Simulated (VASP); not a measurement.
Level of theory: PBE GGA, VASP's PBE PAW potentials (set 64) (plane waves; VASP 6.6.1).

VASP input:

INCAR:
```
# general
SYSTEM  = Cd2Hg2Te4
PREC    = Accurate
ENCUT   = 400
LREAL   = .FALSE.
LASPH   = .TRUE.

# electronic loop
EDIFF   = 1E-6
NELM    = 100
ALGO    = Normal
LMAXMIX = 6

# smearing
ISMEAR  = 1
SIGMA   = 0.1

# functional
GGA     = PE

# ions
IBRION  = 2
NSW     = 60
ISIF    = 3
EDIFFG  = -0.02

# output
LWAVE   = .FALSE.
LCHARG  = .FALSE.
```

### POSCAR
```
Cd2Hg2Te4
1.0
  6.6333523595   0.0000000000   0.0000000000
  0.0000000000   6.6333523595   0.0000000000
  0.0000000000   0.0000000000   6.6326078296
Hg Te Cd
2 4 2
Cartesian
  0.0000000000   0.0000000000   0.0000000000
  3.3166761797   3.3166761797   0.0000000000
  1.6583380899   1.6583380899   1.6617574165
  4.9750142696   4.9750142696   1.6617574165
  4.9750142696   1.6583380899   4.9708504131
  1.6583380899   4.9750142696   4.9708504131
  3.3166761797   0.0000000000   3.3163039148
  0.0000000000   3.3166761797   3.3163039148
```

**KPOINTS**
```
Automatic mesh
0
Gamma
4 4 4
0 0 0
```

POTCAR, in this order: Hg Te Cd (PBE.64 set). Program: vasp_std.

The resulting files:

### OSZICAR
```
       N       E                     dE             d eps       ncg     rms          rms(c)
DAV:   1     0.420074613077E+03    0.42007E+03   -0.27527E+04  1548   0.117E+03
DAV:   2     0.725803827427E+01   -0.41282E+03   -0.40498E+03  1740   0.301E+02
DAV:   3    -0.173781276678E+02   -0.24636E+02   -0.24528E+02  1809   0.740E+01
DAV:   4    -0.177454150243E+02   -0.36729E+00   -0.36683E+00  1871   0.813E+00
DAV:   5    -0.177502115745E+02   -0.47966E-02   -0.47962E-02  1816   0.102E+00    0.117E+01
DAV:   6    -0.169047582053E+02    0.84545E+00   -0.22175E+00  1711   0.112E+01    0.946E+00
DAV:   7    -0.168858020491E+02    0.18956E-01   -0.80110E-01  1624   0.346E+00    0.374E+00
DAV:   8    -0.168822231084E+02    0.35789E-02   -0.71654E-02  1645   0.204E+00    0.115E+00
DAV:   9    -0.168830275081E+02   -0.80440E-03   -0.76907E-03  1655   0.666E-01    0.372E-01
DAV:  10    -0.168829724684E+02    0.55040E-04   -0.10376E-03  1686   0.207E-01    0.141E-01
DAV:  11    -0.168830659034E+02   -0.93435E-04   -0.81342E-04  1675   0.167E-01    0.460E-02
DAV:  12    -0.168830714940E+02   -0.55906E-05   -0.81207E-05  1682   0.566E-02    0.562E-02
DAV:  13    -0.168830663568E+02    0.51372E-05   -0.26818E-05  1651   0.248E-02    0.113E-02
DAV:  14    -0.168830693073E+02   -0.29505E-05   -0.13883E-05  1597   0.149E-02    0.215E-02
DAV:  15    -0.168830704685E+02   -0.11612E-05   -0.48678E-07  1000   0.437E-03    0.616E-03
DAV:  16    -0.168830708213E+02   -0.35278E-06   -0.22476E-07   896   0.163E-03
   1 F= -.16883071E+02 E0= -.16882901E+02  d E =-.168831E+02
       N       E                     dE             d eps       ncg     rms          rms(c)
DAV:   1    -0.168835329072E+02   -0.46244E-03   -0.12543E-02  1617   0.611E-01    0.118E-01
DAV:   2    -0.168833860749E+02    0.14683E-03   -0.88206E-04  1717   0.212E-01    0.393E-02
DAV:   3    -0.168833684484E+02    0.17627E-04   -0.63066E-05  1655   0.447E-02    0.331E-02
DAV:   4    -0.168833677779E+02    0.67047E-06   -0.87506E-06  1407   0.114E-02
   2 F= -.16883368E+02 E0= -.16883200E+02  d E =-.296957E-03
       N       E                     dE             d eps       ncg     rms          rms(c)
DAV:   1    -0.168844666267E+02   -0.10982E-02   -0.67565E-02  1587   0.141E+00    0.275E-01
DAV:   2    -0.168836790423E+02    0.78758E-03   -0.47670E-03  1720   0.493E-01    0.918E-02
DAV:   3    -0.168835800520E+02    0.98990E-04   -0.34348E-04  1668   0.104E-01    0.769E-02
DAV:   4    -0.168835655973E+02    0.14455E-04   -0.48202E-05  1647   0.267E-02    0.176E-02
DAV:   5    -0.168835665099E+02   -0.91257E-06   -0.96721E-06  1667   0.216E-02
   3 F= -.16883567E+02 E0= -.16883402E+02  d E =-.495689E-03
```

OUTCAR:
```
------------------------ aborting loop because EDIFF is reached ----------------------------------------
  FORCE on cell =-STRESS in cart. coord.  units (eV):
  Direction    XX          YY          ZZ          XY          YZ          ZX
  --------------------------------------------------------------------------------------
  Total        0.0909629      0.0909629      0.0728911      0.0000000      0.0000000      0.0000000
  in kB        0.5002933      0.5002933      0.4008990      0.0000000      0.0000000      0.0000000
  external PRESSURE =       0.4671618 kB  Pullay stress =       0.0000000 kB
  volume of cell :      291.31
      direct lattice vectors                 reciprocal lattice vectors
     6.630673818  0.000000000  0.000000000     0.150814235  0.000000000  0.000000000
     0.000000000  6.630673818  0.000000000     0.000000000  0.150814235  0.000000000
     0.000000000  0.000000000  6.625746440     0.000000000  0.000000000  0.150926391
  FREE ENERGIE OF THE ION-ELECTRON SYSTEM (eV)
  ---------------------------------------------------
  free  energy   TOTEN  =       -16.8835665099 eV

  energy  without entropy=      -16.8830727572  energy(sigma->0) =      -16.88340193

 reached required accuracy - stopping structural energy minimisation
```
(Selected blocks of OUTCAR.)

CONTCAR:
```
Cd2Hg2Te4
   1.00000000000000
     6.6306738179886251    0.0000000000000000    0.0000000000000000
     0.0000000000000000    6.6306738179886251    0.0000000000000000
     0.0000000000000000    0.0000000000000000    6.6257464395091841
  Hg              Te              Cd
     2     4     2
Direct
     0.0000000000000000    0.0000000000000000    0.0000000000000000
     0.5000000000000000    0.5000000000000000    0.0000000000000000
     0.2500000000000000    0.2500000000000000    0.2515572090083737
     0.7500000000000000    0.7500000000000000    0.2515572090083737
     0.7500000000000000    0.2500000000000000    0.7484427909916263
     0.2500000000000000    0.7500000000000000    0.7484427909916263
     0.5000000000000000    0.0000000000000000    0.5000000000000000
     0.0000000000000000    0.5000000000000000    0.5000000000000000
```
